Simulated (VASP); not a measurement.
# Zr2BN (P-6m2) in VASP: relaxation of cell and atoms with PBE

Aim: the relaxation of cell and atoms of Zr2BN with PBE.

All numbers are computed with VASP 6.6.1; they aren't measurements. Logs are shortened: lines on timing, memory, paths and dates and some standing lists are left out, and cuts for length are marked.

**1. The cell of the first run**

The structure is hexagonal, space group P-6m2 (No. 187). The conventional cell has a = 3.600 Å, b = 3.600 Å, c = 6.580 Å, α = 90.00°, β = 90.00°, γ = 120.00°. Zr (site symmetry 3m) has 1 N at 1.92 Å and 3 B at 2.49 Å within 2.5 Å. B (site symmetry -6m2) has 6 Zr at 2.49 Å within 3.3 Å. Within 2.5 Å of N (site symmetry -6m2) lie 2 Zr at 1.92 Å.

**2. Relaxation of cell and atoms, PBE**

INCAR

```
SYSTEM = Zr2BN
ALGO = Normal
EDIFF = 1E-7
EDIFFG = -0.01
ENCUT = 600
GGA = PE
GGA_COMPAT = .False.
IBRION = 2
ISIF = 3
ISMEAR = 0
LASPH = .True.
LCHARG = .False.
LREAL = .False.
LWAVE = .False.
NELM = 120
NELMIN = 4
NSW = 100
PREC = Accurate
SIGMA = 0.1
```

KPOINTS

```
k-points
0
Gamma
  12 12 8
  0 0 0
```

POSCAR

```
Zr2BN
1.0
    3.5996301553      0.0000000000      0.0000000000
   -1.7998150776      3.1173711587      0.0000000000
    0.0000000000      0.0000000000      6.5799116214
Zr B N
2 1 1
Direct
    0.6666666667      0.3333333333      0.2914202435
    0.6666666667      0.3333333333      0.7085797565
    0.3333333333      0.6666666667      0.5000000000
    0.6666666667      0.3333333333      0.0000000000
```

Potentials or basis: VASP PAW PBE potentials, release 64 (Zr_sv, B, N).

Started as:

```
cat potpaw_PBE.64/Zr_sv/POTCAR potpaw_PBE.64/B/POTCAR potpaw_PBE.64/N/POTCAR > POTCAR
mpirun -np 1 vasp_std > vasp.out
```

OUTCAR:

```text
SYSTEM = Zr2BN
   EDIFF = 1E-7
   EDIFFG = -0.01
   ENCUT = 600
   GGA = PE
   IBRION = 2
   ISIF = 3
   ISMEAR = 0
   LASPH = .True.
   LREAL = .False.
   NELM = 120
   NELMIN = 4
   NSW = 100
   PREC = Accurate

 ion  position               nearest neighbor table
   1  0.667  0.333  0.291-   4 1.92   3 2.49   3 2.49   3 2.49   2 2.74   2 3.84
   2  0.667  0.333  0.709-   4 1.92   3 2.49   3 2.49   3 2.49   1 2.74   1 3.84
   3  0.333  0.667  0.500-   1 2.49   2 2.49   1 2.49   2 2.49   1 2.49   2 2.49
   4  0.667  0.333  0.000-   1 1.92   2 1.92

  LATTYP: Found a hexagonal cell.
 ALAT       =     3.5996301553
 C/A-ratio  =     1.8279410210

  Lattice vectors:

 A1 = (   3.5996301553,   0.0000000000,   0.0000000000)
 A2 = (  -1.7998150776,   3.1173711587,   0.0000000000)
 A3 = (   0.0000000000,   0.0000000000,   6.5799116214)

Analysis of symmetry for initial positions (statically):
=====================================================================
 Subroutine PRICEL returns:
 Original cell was already a primitive cell.

 Routine SETGRP: Setting up the symmetry group for a
 hexagonal supercell.

 Subroutine GETGRP returns: Found 12 space group operations
 (whereof 12 operations were pure point group operations)
 out of a pool of 24 trial point group operations.

The static configuration has the point symmetry D_3h.

Analysis of symmetry for dynamics (positions and initial velocities):
=====================================================================
 Subroutine PRICEL returns:
 Original cell was already a primitive cell.

 Routine SETGRP: Setting up the symmetry group for a
 hexagonal supercell.

 Subroutine GETGRP returns: Found 12 space group operations
 (whereof 12 operations were pure point group operations)
 out of a pool of 24 trial point group operations.

The dynamic configuration has the point symmetry D_3h.

 Subroutine INISYM returns: Found 12 space group operations
 (whereof 12 operations are pure point group operations),
 and found     1 'primitive' translations

----------------------------------------------------------------------------------------

                                     Primitive cell

  volume of cell :      73.8357

  direct lattice vectors                    reciprocal lattice vectors
     3.599630155  0.000000000  0.000000000     0.277806318  0.160391553  0.000000000
    -1.799815078  3.117371159  0.000000000     0.000000000  0.320783105  0.000000000
     0.000000000  0.000000000  6.579911621     0.000000000  0.000000000  0.151977725

  length of vectors
     3.599630155  3.599630155  6.579911621     0.320783105  0.320783105  0.151977725

  position of ions in fractional coordinates (direct lattice)
     0.666666667  0.333333333  0.291420243
     0.666666667  0.333333333  0.708579757
     0.333333333  0.666666667  0.500000000
     0.666666667  0.333333333  0.000000000

  ion indices of the primitive-cell ions
   primitive index   ion index
                 1           1
                 2           2
                 3           3
                 4           4

----------------------------------------------------------------------------------------

 KPOINTS: k-points

Automatic generation of k-mesh.
 Grid dimensions read from file:
 generate k-points for:   12   12    8

 Generating k-lattice:

  Cartesian coordinates                     Fractional coordinates (reciprocal lattice)
     0.023150527  0.013365963  0.000000000     0.083333333  0.000000000  0.000000000
     0.000000000  0.026731925  0.000000000     0.000000000  0.083333333  0.000000000
     0.000000000  0.000000000  0.018997216     0.000000000  0.000000000  0.125000000

  Length of vectors
     0.026731925  0.026731925  0.018997216

  Shift w.r.t. Gamma in fractional coordinates (k-lattice)
     0.000000000  0.000000000  0.000000000

 Subroutine IBZKPT returns following result:
 ===========================================

 Found     95 irreducible k-points:

 Following reciprocal coordinates:
            Coordinates               Weight
  0.000000  0.000000  0.000000      1.000000
  0.083333 -0.000000  0.000000      6.000000
  0.166667  0.000000  0.000000      6.000000
  0.250000  0.000000  0.000000      6.000000
  0.333333  0.000000  0.000000      6.000000
  0.416667  0.000000  0.000000      6.000000
[... 16 lines left out ...]
  0.250000  0.000000  0.125000     12.000000
  0.333333  0.000000  0.125000     12.000000
 [... further k-points ...]
   k-points           NKPTS =     95   k-points in BZ     NKDIM =     95   number of bands    NBANDS=     20
   number of dos      NEDOS =    301   number of ions     NIONS =      4
   total plane-waves  NPLWV =  48600
   dimension x,y,z NGX =    30 NGY =   30 NGZ =   54
   dimension x,y,z NGXF=    60 NGYF=   60 NGZF=  108
   ions per type =               2   1   1
   NGX,Y,Z   is equivalent  to a cutoff of  13.86, 13.86, 13.64 a.u.
   NGXF,Y,Z  is equivalent  to a cutoff of  27.71, 27.71, 27.29 a.u.
 SYSTEM =  Zr2BN
   PREC   = accura    normal or accurate (medium, high low for compatibility)
   ISTART =      0    job   : 0-new  1-cont  2-samecut
   ICHARG =      2    charge: 1-file 2-atom 10-const
   ISPIN  =      1    spin polarized calculation?
   LNONCOLLINEAR =      F non collinear calculations
   LSORBIT =      F    spin-orbit coupling
   LASPH  =      T    aspherical Exc in radial PAW
   ENCUT  =  600.0 eV  44.10 Ry    6.64 a.u.   7.19  7.19 13.14*2*pi/ulx,y,z
   NELM   =    120;   NELMIN=  4; NELMDL= -5     # of ELM steps
   EDIFF  = 0.1E-06   stopping-criterion for ELM
   LREAL  =      F    real-space projection
   EDIFFG = -.1E-01   stopping-criterion for IOM
   NSW    =    100    number of steps for IOM
   IBRION =      2    ionic relax: 0-MD 1-quasi-New 2-CG
   NFREE  =      1    steps in history (QN), initial steepest desc. (CG)
   ISIF   =      3    stress and relaxation
   ISYM   =      2    0-nonsym 1-usesym 2-fastsym
   POTIM  = 0.5000    time-step for ionic-motion
   TEBEG  =    0.0;   TEEND  =   0.0 temperature during run
   PSTRESS=    0.0 pullay stress
   NELECT =      32.0000    total number of electrons
   NUPDOWN=      -1.0000    fix difference up-down
   EMIN   =  10.00;   EMAX   =-10.00  energy-range for DOS
   EFERMI =   0.00;   METHOD = LEGACY
   ISMEAR =     0;   SIGMA  =   0.10  broadening in eV -4-tet -1-fermi 0-gaus
   EFERMI_NEDOS =   21; number of points for ismear=-14 and -15
   IALGO  =     38    algorithm
   IMIX   =      4    mixing-type and parameters
     AMIX     =   0.40;   BMIX     =  1.00
     AMIX_MAG =   1.60;   BMIX_MAG =  1.00
  volume/ion in A,a.u.               =      18.46       124.57
  Fermi-wavevector in a.u.,A,eV,Ry     =   1.238899  2.341180 20.883194  1.534871
  Thomas-Fermi vector in A             =   2.373405
   LORBIT       =      0    0 simple, 1 ext, 2 COOP (PROOUT), +10 PAW based schemes
   GGA     = PE    functional components
   LHFCALC =     F    Hartree Fock is set to
   AEXX    =    0.0000 exact exchange contribution
   IVDW    =     0    specifies the selected vdW correction
   LEPSILON=     F    determine dielectric tensor
   LRPA    =     F    only Hartree local field effects (RPA)
 conjugate gradient relaxation of ions
 non-spin polarized calculation
 Gauss-broadening in eV      SIGMA  =   0.10
  energy-cutoff  :      600.00
  volume of cell :       73.84
 maximum number of plane-waves:      2487
 NGX is ok and might be reduce to    30
   NGX = 15   NGY = 15   NGZ = 27

--------------------------------------- Ionic step        1  -------------------------------------------

 number of electron      31.9999998 magnetization

 Free energy of the ion-electron system (eV)
  ---------------------------------------------------
  ext. energy  EPLUGINS =         0.00000000
  ---------------------------------------------------
  free energy    TOTEN  =       -32.35119353 eV

  energy without entropy =      -32.34822579  energy(sigma->0) =      -32.34970966

------------------------ aborting loop because EDIFF is reached ----------------------------------------

  FORCE on cell =-STRESS in cart. coord.  units (eV):
  Direction    XX          YY          ZZ          XY          YZ          ZX
  --------------------------------------------------------------------------------------
  -------------------------------------------------------------------------------------
  Total        0.0168049      0.0168049      0.0419808      0.0000000      0.0000000      0.0000000
  in kB        0.3646526      0.3646526      0.9109516      0.0000000      0.0000000      0.0000000
  external PRESSURE =       0.5467523 kB  Pullay stress =       0.0000000 kB
[... 137 lines left out ...]
  energy  without entropy=      -32.3486511788  energy(sigma->0) =      -32.35010918

--------------------------------------- Ionic step        5  -------------------------------------------

 number of electron      31.9999999 magnetization

 Free energy of the ion-electron system (eV)
  ---------------------------------------------------
  ext. energy  EPLUGINS =         0.00000000
  ---------------------------------------------------
  free energy    TOTEN  =       -32.35165732 eV

  energy without entropy =      -32.34872048  energy(sigma->0) =      -32.35018890

 E-fermi :   5.8422     XC(G=0): -10.0437

 val. band max:        5.8144410168   @ k =   0.4167   0.0833   0.0000
 cond. band min:       5.8992093608   @ k =   0.1667   0.0000   0.0000
 fundamental gap:      0.0847683440
 Fermi energy:         5.8422486329

 k-point     1 :       0.0000    0.0000    0.0000
  band No.  band energies     occupation
      1     -42.9937      2.00000
      2     -42.8562      2.00000
      3     -21.7832      2.00000
      4     -20.9380      2.00000
      5     -20.9380      2.00000
      6     -20.8085      2.00000
[... 12 lines left out ...]
     19       7.2800      0.00000
[... 513 lines left out ...]
      4     -21.1393      2.00000
      5     -20.9887      2.00000
      6     -20.9856      2.00000
[... 12 lines left out ...]
     19       7.6203      0.00000
     20       8.5262      0.00000

 [... further k-points ...]

------------------------ aborting loop because EDIFF is reached ----------------------------------------

  FORCE on cell =-STRESS in cart. coord.  units (eV):
  Direction    XX          YY          ZZ          XY          YZ          ZX
  --------------------------------------------------------------------------------------
  -------------------------------------------------------------------------------------
  Total        0.0172739      0.0172739      0.0036445      0.0000000     -0.0000000      0.0000000
  in kB        0.3749446      0.3749446      0.0791073      0.0000000     -0.0000000      0.0000000
  external PRESSURE =       0.2763322 kB  Pullay stress =       0.0000000 kB
[... 19 lines left out ...]
  FREE ENERGIE OF THE ION-ELECTRON SYSTEM (eV)
  ---------------------------------------------------
  free  energy   TOTEN  =       -32.3516573222 eV

  energy  without entropy=      -32.3487204847  energy(sigma->0) =      -32.35018890

 reached required accuracy - stopping structural energy minimisation
```

Wall time 13 min (1 thread of Oxide Virtual Turin-like, shared host); peak memory 0.3 GiB.

What came out:

```yaml
Free_energy: -32.3517 eV
Relaxed_volume: 18.45 Å³/atom
Relaxed_cell: a = 3.600 Å, b = 3.600 Å, c = 6.575 Å, α = 90.00°, β = 90.00°, γ = 120.00°
Space_group_after_relaxing_to_0.1_Å: P-6m2 (No. 187)
Energy_gained_by_relaxing: 0.1 meV/atom
Ionic_steps: 5
Pressure_after_relaxing: 0.0 GPa
Band_gap_on_the_k_mesh: zero (bands 16 and 17 overlap by 0.80 eV)
```

The path:
```
step  energy change (eV)  largest force (eV/Å)  pressure (GPa)  volume (Å³)
   1              0.0000                0.1351            0.05        73.84
   2              0.0003                0.1663           -0.32        73.90
   3             -0.0004                0.0068           -0.11        73.86
   4             -0.0004                0.0080            0.17        73.76
   5             -0.0005                0.0004            0.03        73.81
```

Final structure:
```yaml
crystal:
  lattice:
    - [3.60030, 0.00000, 0.00000]
    - [-1.80015, 3.11795, 0.00000]
    - [0.00000, 0.00000, 6.57549]
  atoms:
    - { symbol: Zr, position: [0.66667, 0.33333, 0.29195] }
    - { symbol: Zr, position: [0.66667, 0.33333, 0.70805] }
    - { symbol: B, position: [0.33333, 0.66667, 0.50000] }
    - { symbol: N, position: [0.66667, 0.33333, 0.00000] }
```

The gap in the log of VASP goes by the Fermi energy; the results here count the filled bands.